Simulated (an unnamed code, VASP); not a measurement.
# TiSnGe2As4SeS (1T-SnSSe under TiGe2As4, AA') in two plane-wave programs, part 2 of 2

Aim: how closely do two programs agree when they are given the same cell, functional and k mesh? The cell is taken from a series of runs on this material, whose earlier steps may have relaxed, scaled, displaced or heated it; both programs get it as it stands.

VASP 6.6.1 and the unnamed code.

So far: The starting structure; VASP: single point, PBE with D3(BJ).

## 3. The unnamed code: single point, PBE with D3(BJ)

Level of this step: the unnamed code beside VASP: Kohn-Sham DFT, plane waves, PBE with D3(BJ) (unnamed code).

The unnamed code runs on its default PAW (the set named soft_2) files.

The same cell, functional, mesh and smearing now go to the unnamed code, which takes its cutoff from its data sets.

Input file input.yaml:

```yaml
crystal:
  lattice:
    - [3.736098913, 0.0, 0.0]
    - [-1.8680494565, 3.2355565697, 0.0]
    - [0.0, 0.0, 34.7967518649]
  atoms:
    - { symbol: Se, position: [0.6666666667, 0.3333333333, 0.2586448308] }
    - { symbol: Sn, position: [0.0, 0.0, 0.3052869631] }
    - { symbol: S, position: [0.3333333333, 0.6666666667, 0.3475305364] }
    - { symbol: As, position: [0.3333333333, 0.6666666667, 0.4524762577] }
    - { symbol: Ge, position: [0.0, 0.0, 0.4856497688] }
    - { symbol: As, position: [0.0, 0.0, 0.555550141] }
    - { symbol: Ti, position: [0.3333333333, 0.6666666667, 0.5968817937] }
    - { symbol: As, position: [0.0, 0.0, 0.6383112884] }
    - { symbol: Ge, position: [0.0, 0.0, 0.7081170865] }
    - { symbol: As, position: [0.3333333333, 0.6666666667, 0.7413551692] }
kpoints:
  mp_grid: { grid: [12, 12, 1] }
  band_path:
    path: [[0, 0, 0], [0.5, 0, 0], [0.33333333, 0.33333333, 0], [0, 0, 0]]
    npoints: 16
hamiltonian:
  xc: pbe
  dispersion: d3bj
scf:
  occupations: { method: fermi_dirac, width: 0.02585 }
  convergence: { dr2_threshold: 1.0e-10 }
efield:
  axis: 3
  dipole_correction: true
  ramp_position: 0.97
  ramp_width: 0.06
  amplitude: 0
output:
  dos: { projected: true, e_range: [-6, 5] }
  bader: true
  write_potential: true
  write_density: true
  volumetric_format: npy
  elf: true
```

On the command line:

```bash
dft run input.yaml --threads 4 --pin off --max-ram 12288MiB --backend cpu --events-out ev --progress --plain --runs-dir out
```

Numbers of over 12 decimals in the logs are rounded to 6 here.

What it wrote:

```text
Engine: dft, aarch64-unknown-linux-gnu
Pseudopotentials: kind: paw
Pseudopotential: Se, paw, valence charge 16, recommended cutoff 420 eV (normal), Se.paw
Pseudopotential: Sn, paw, valence charge 14, recommended cutoff 420 eV (normal), Sn.paw
Pseudopotential: S, paw, valence charge 6, recommended cutoff 420 eV (normal), S.paw
Pseudopotential: As, paw, valence charge 15, recommended cutoff 420 eV (normal), As.paw
Pseudopotential: Ge, paw, valence charge 14, recommended cutoff 420 eV (normal), Ge.paw
Pseudopotential: Ti, paw, valence charge 12, recommended cutoff 420 eV (normal), Ti.paw
Functional definition: PBE
  parameter kappa = 0.804
  parameter beta = 0.066725
  exchange = pbe_x(kappa = kappa, mu = beta*pi^2/3)
  correlation = pbe_c(beta = beta)
Crystal: 10 atoms, lattice volume = 420.636 Å³
Basis set: ecut = 420 eV, 8277 PW (Γ)
Bands: 82, of which v1, the nominal top of the filled ones, is band 68 counted from 1 (67 counted from 0)
Symmetry: 6 space group operations
Space group: P3m1 (ITA 156), of the structure as read, at distance tolerance 7.5e-5 Å
k-points: 19 of 144 (time reversal used)
Non-local potential: Se, projectors of the file, l = 0: 2, l = 1: 2, l = 2: 3, l = 3: 1
Non-local potential: Sn, projectors of the file, l = 0: 2, l = 1: 2, l = 2: 2, l = 3: 2
Non-local potential: S, projectors of the file, l = 0: 2, l = 1: 2, l = 2: 2
Non-local potential: As, projectors of the file, l = 0: 2, l = 1: 2, l = 2: 3, l = 3: 1
Non-local potential: Ge, projectors of the file, l = 0: 2, l = 1: 2, l = 2: 3, l = 3: 1
Non-local potential: Ti, projectors of the file, l = 0: 3, l = 1: 2, l = 2: 3, l = 3: 1
PAW form: soft (Blöchl's): semilocal exchange-correlation on the pseudo side does not see the compensation charge
PAW one-centre angular grid: Se, 590 points (default); XC on 64 Gauss nodes
PAW one-centre angular grid: Sn, 590 points (default); XC on 64 Gauss nodes
PAW one-centre angular grid: S, 110 points (default); XC on 64 Gauss nodes
PAW one-centre angular grid: As, 590 points (default); XC on 64 Gauss nodes
PAW one-centre angular grid: Ge, 590 points (default); XC on 64 Gauss nodes
PAW one-centre angular grid: Ti, 590 points (default); XC on 64 Gauss nodes
Initial density: superposition of atomic densities (neutral atoms: chi_scale 0, normalization atom), corrected by the library's trained network
Initial wavefunctions: pseudopotential atomic-orbital guess
Functional: x = pbe(κ = 0.804, μ = 0.219515), c = pbe(β = 0.066725)
SCF iter   1: F=—  HF=-42914.996933 eV  |F-HF|=—  |Δ(HF+E_count)|=         —  Δρ=3.89e-3  dr2=1.01e-1  ethr=1.77e-3  p=0.010 e·Å  D=4.29e-3 V/Å  ΔV_dip=-0.15 eV  dr2_dipole=4.13e-3  V_vac-E_F(+/−)=5.06/5.21 eV  ⟨swp⟩=7.0  Hψ=6262  notcnv=0  defer=41
efield: sawtooth ramp at fractional position 0.9700 (set: `efield.ramp_position`, or a place that a band, a saddle search or an elastic batch's reference lends), width 0.0600; the density the first Hamiltonian is built on has a dipole p = 0.010 e·Å; the dipole correction subtracts the counter field D = 4.29e-3 V/Å, which shifts the + side's vacuum level by -0.15 eV against the − side's; the planar-averaged density in the ramp window peaks in size at 2.4e-5 e/Å³
preconditioner: auto → LDOS  [insulator: Δε(μ)=0.092 eV  Ē_g=8.267 eV  σ=0.026 eV  W_gap=0.69  n_scr=102 (ndim 8)  ℏωp=12.5 eV  f_vac=0.452  D(μ)=1.12/eV (n_scr^D=6)  ε∞_Penn≈3.3  β→1.0]
SCF iter   2: F=—  HF=-42915.187089 eV  |F-HF|=—  |Δ(HF+E_count)|=   1.90e-1  Δρ=7.00e-3  dr2=4.06e0  ethr=7.46e-5  p=0.006 e·Å  D=2.55e-3 V/Å  ΔV_dip=-0.09 eV  dr2_dipole=1.08e0  V_vac-E_F(+/−)=5.39/5.48 eV  ⟨swp⟩=3.9  Hψ=3333  notcnv=0  defer=137
SCF iter   3: F=—  HF=-42914.995839 eV  |F-HF|=—  |Δ(HF+E_count)|=   1.91e-1  Δρ=1.02e-3  dr2=5.88e-2  ethr=7.46e-5  p=0.014 e·Å  D=6.22e-3 V/Å  ΔV_dip=-0.22 eV  dr2_dipole=2.78e-2  V_vac-E_F(+/−)=5.08/5.30 eV  ⟨swp⟩=3.4  Hψ=2683  notcnv=0  defer=122
SCF iter   4: F=—  HF=-42914.997179 eV  |F-HF|=—  |Δ(HF+E_count)|=   1.34e-3  Δρ=1.48e-3  dr2=5.78e-2  ethr=4.32e-5  p=-0.003 e·Å  D=-1.49e-3 V/Å  ΔV_dip=0.05 eV  dr2_dipole=3.25e-7  V_vac-E_F(+/−)=5.04/4.99 eV  ⟨swp⟩=2.9  Hψ=2286  notcnv=0  defer=121
SCF iter   5: F=—  HF=-42914.990561 eV  |F-HF|=—  |Δ(HF+E_count)|=   6.62e-3  Δρ=4.10e-4  dr2=1.56e-2  ethr=4.25e-5  p=0.009 e·Å  D=3.83e-3 V/Å  ΔV_dip=-0.13 eV  dr2_dipole=8.12e-3  V_vac-E_F(+/−)=5.08/5.22 eV  ⟨swp⟩=2.4  Hψ=1862  notcnv=0  defer=121
SCF iter   6: F=—  HF=-42914.989755 eV  |F-HF|=—  |Δ(HF+E_count)|=   8.05e-4  Δρ=2.50e-4  dr2=8.60e-3  ethr=1.15e-5  p=0.004 e·Å  D=1.66e-3 V/Å  ΔV_dip=-0.06 eV  dr2_dipole=3.58e-3  V_vac-E_F(+/−)=5.08/5.14 eV  ⟨swp⟩=1.9  Hψ=1554  notcnv=0  defer=121
[...]
SCF iter  10: F=—  HF=-42914.989161 eV  |F-HF|=—  |Δ(HF+E_count)|=   2.65e-6  Δρ=9.95e-6  dr2=1.26e-5  ethr=2.50e-8  p=0.001 e·Å  D=3.62e-4 V/Å  ΔV_dip=-0.01 eV  dr2_dipole=7.34e-6  V_vac-E_F(+/−)=5.08/5.09 eV  ⟨swp⟩=1.0  Hψ=1473  notcnv=0  defer=120
SCF iter  11: F=—  HF=-42914.989165 eV  |F-HF|=—  |Δ(HF+E_count)|=   3.60e-6  Δρ=3.17e-6  dr2=6.25e-7  ethr=9.25e-9  p=0.001 e·Å  D=3.15e-4 V/Å  ΔV_dip=-0.01 eV  dr2_dipole=4.44e-7  V_vac-E_F(+/−)=5.08/5.09 eV  ⟨swp⟩=1.0  Hψ=1437  notcnv=0  defer=120
SCF iter  12: F=—  HF=-42914.989212 eV  |F-HF|=—  |Δ(HF+E_count)|=   4.74e-5  Δρ=1.07e-6  dr2=1.34e-7  ethr=4.60e-10  p=0.001 e·Å  D=3.00e-4 V/Å  ΔV_dip=-0.01 eV  dr2_dipole=7.68e-8  V_vac-E_F(+/−)=5.08/5.09 eV  ⟨swp⟩=2.0  Hψ=1706  notcnv=0  defer=120
SCF iter  13: F=—  HF=-42914.989212 eV  |F-HF|=—  |Δ(HF+E_count)|=   5.59e-9  Δρ=2.82e-7  dr2=1.54e-9  ethr=9.88e-11  p=0.001 e·Å  D=2.94e-4 V/Å  ΔV_dip=-0.01 eV  dr2_dipole=2.69e-10  V_vac-E_F(+/−)=5.08/5.09 eV  ⟨swp⟩=1.7  Hψ=1609  notcnv=0  defer=120
SCF iter  14: F=-42914.989212 eV  HF=-42914.989212 eV  |F-HF|=6.55e-11  |Δ(HF+E_count)|=  2.18e-10  Δρ=1.07e-7  dr2=3.69e-11  ethr=1.00e-12  p=0.001 e·Å  D=2.94e-4 V/Å  ΔV_dip=-0.01 eV  dr2_dipole=7.35e-15  V_vac-E_F(+/−)=5.08/5.09 eV  ⟨swp⟩=10.9  Hψ=6320  notcnv=0
SCF 1 converged in 14 iterations: F = -42914.989212 eV  dr2 = 3.69e-11
  greatest PAW one-centre occupation: 1.000 electrons in one spin orbital (limit 2), on the Se atom at site 0 (counted from 0), in its partial waves of l = 2
NSCF: frozen V_eff on 49 k-points
efield: sawtooth ramp at fractional position 0.9700 (kept from the solve that this one continues, or follows in the run), width 0.0600; the density the first Hamiltonian is built on has a dipole p = 0.001 e·Å; the dipole correction subtracts the counter field D = 2.94e-4 V/Å, which shifts the + side's vacuum level by -0.01 eV against the − side's; the planar-averaged density in the ramp window peaks in size at 1.0e-5 e/Å³
WARN: The output density's exchange-correlation potential varies sharply where the density is thin. Do not read a vacuum level from v_tot or v_xc, or from such a field of the output density. On a cell that repeats whose density bears no net charge and no dipole along the vacuum's axis use v_es (v_loc + v_h of the components); under efield.dipole_correction with no amplitude use v_es + v_field, which holds any externa [...]
SCF converged after 14 iterations
Free energy (F): -42914.989212 eV
Harris-Foulkes:  -42914.989212 eV  (|F-HF|=6.55e-11)
Internal energy: -42914.986301 eV  (E = F + TS)
E sigma→0 (E₀):  -42914.987757 eV
Entropy (-TS):   -0.002912 eV (-0.291 meV/atom)
Fermi energy:    2.436977 eV
Dipole field:    D = 0.000294 V/Å  (p = 0.000684 e·Å, saw-weighted, corrected)
Work function:   Φ+ = 5.0793 eV   Φ− = 5.0895 eV
Levels:          The Fermi level and band energies are counted from a zero that moves with the ramp; work functions are not
--- Per-component energies (eV) ---
  E_band       = -2817.242818
  E_kinetic    = 1319.722923
  E_local      = -178142.353474  (includes V_loc(G=0)·N_el)
  E_nonlocal   = -2435.116628
  E_hartree    = 88652.606023
  E_xc         = -1147.767492
  E_vxc        = -848.054390  (∫ρ·V_xc dr)
  E_paw        = -19080.666811  (= ΣΔE_a)
  E_vpaw       = -16.631715  (= ΣTr[D̂ρ^β])
  E_aug_tail   = 0.000154  (compensation charges beyond the density's cutoff)
  E_efield     = 0.000000  (sawtooth field / dipole correction)
  E_vefield    = -0.022392  (∫n·V_field dr)
  E_ewald      = 67921.806008
  E_disp       = -3.217004  (pairwise vdW)
  E_smearing   = -0.002912  (= −TS)
  E_closure    = -0.000000  (closes the sum)
  Σ components = -42914.989212   (vs F -42914.989212, Δ=0.00e0)
--- Band table (eV; the first three rows and the last of 19) ---
  k-point 0: bands = [... 64 lower, 2.1512, 2.1512, 2.5079, 2.5079, 3.1044, 3.4691, 4.2362, 4.3597, ... 10 higher]
  k-point 1: bands = [... 64 lower, 1.9182, 1.9832, 2.3450, 2.3995, 3.2681, 3.6962, 4.7487, 4.8235, ... 10 higher]
  k-point 2: bands = [... 64 lower, 1.6664, 1.7522, 2.0197, 2.1440, 3.1869, 3.8993, 4.5779, 4.6381, ... 10 higher]
  k-point 18: bands = [... 64 lower, 0.4466, 0.6210, 1.1629, 1.8081, 3.3178, 3.4691, 3.7432, 3.8316, ... 10 higher]
--- Bader charges: 10 sites ---
  site symbol  charge [e]  shift [e]
     0     Se     -0.6364     0.0010
     1     Sn      1.3996     0.0019
     2      S     -0.7838     0.0009
     3     As     -0.2668     0.0000
     4     Ge      0.4090     0.0001
     5     As     -0.8342     0.0011
     6     Ti      1.4223     0.0021
     7     As     -0.8318     0.0011
     8     Ge      0.4121     0.0001
     9     As     -0.2900     0.0000
  estimated error of the sums over rays = 7.7e-4 e
```

It took 83 s on 4 threads of Arm Neoverse V1, shared host; peak memory 1.8 GiB.

Reading the cycles: dr2 is the Hartree energy of the density residual (eV), the measure of convergence; HF is the Harris–Foulkes estimate of the energy, which meets the free energy F at convergence.

## 4. Comparison

Known differences besides the potentials themselves: the data sets hold 136 valence electrons in the unnamed code (on its default PAW (the set named soft_2) files) and 86 in VASP; the cutoff is 420 eV in the unnamed code and 410 eV in VASP. Total energies have different zeros and are not compared.

Both answers:

```
                                   quantity  unnamed  VASP  difference
 work function, lower of the two faces (eV)    5.08  5.08       -0.01
work function, higher of the two faces (eV)    5.09  5.11       -0.03
```

VASP's last cycles still show a density residual of 6e-03, so its state may not be settled. Where the cell holds vacuum, a pressure given here is an average over it and none of the material.

## 5. What came out

```
difference in work function, higher of the two faces (single point, PBE with D3(BJ)) : -0.025 eV
```

In words: The difference in work function, higher of the two faces is -0.025 eV (single point, PBE with D3(BJ)). The data sets hold unlike numbers of valence electrons (136 in the unnamed code and 86 in VASP), so part of the differences may come from the potentials. How closely two codes agree says nothing of how well the functional describes the real material.

[Lines on the potential files, build, host, timing and source positions are cut from VASP's logs without a mark.]

[Logs are printed without paths, hosts, clocks, repeated set-up lines and the standing remarks that a program may print on its own settings, such as how far it seeks lower states.]

[Hosts, paths, dates, database ids (printed as entryN), source tags and the programs' standing remarks are cut or masked in the printed files.]

[VASP runs that did not converge can be left out without a line of their own.]
